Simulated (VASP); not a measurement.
Computed with PBE GGA, VASP's PBE PAW potentials (set 64) (plane waves; VASP).

VASP input:

File KPOINTS:
```
Regular mesh
0
Gamma
 4 4 4
0 0 0
```

File POSCAR:
```
BAs
1
    0.0000000000     2.4214510000     2.4214510000
    2.4214510000     0.0000000000     2.4214510000
    2.4214510000     2.4214510000     0.0000000000
B As
1 1
Direct
  0.0000000000   0.0000000000   0.0000000000
  0.2500000000   0.2500000000   0.2500000000
```

**INCAR**
```
# general
SYSTEM = BAs
PREC   = Normal
ENCUT  = 500
LREAL  = .FALSE.
LASPH  = .TRUE.

# electronic loop
EDIFF  = 1E-8
NELM   = 100
ALGO   = Normal

# smearing
ISMEAR = 0
SIGMA  = 0.01

# functional
GGA    = PE

# output
LWAVE  = .TRUE.
LCHARG = .FALSE.
```

POTCAR, in this order: B_GW As_GW (PBE.64 set). Program: vasp_std.

What will the output report for the number of irreducible k-points (NKPTS), largest plane-wave count, number of space-group operations, FFT grid (NGX, NGY, NGZ)?

- number of irreducible k-points (NKPTS): 8
- largest plane-wave count: 725
- number of space-group operations: 24
- FFT grid (NGX, NGY, NGZ): 20 × 20 × 20

The compound is BAs in the zinc blende structure. This cell is one point of a volume scan, at 1.04 of the reference volume.
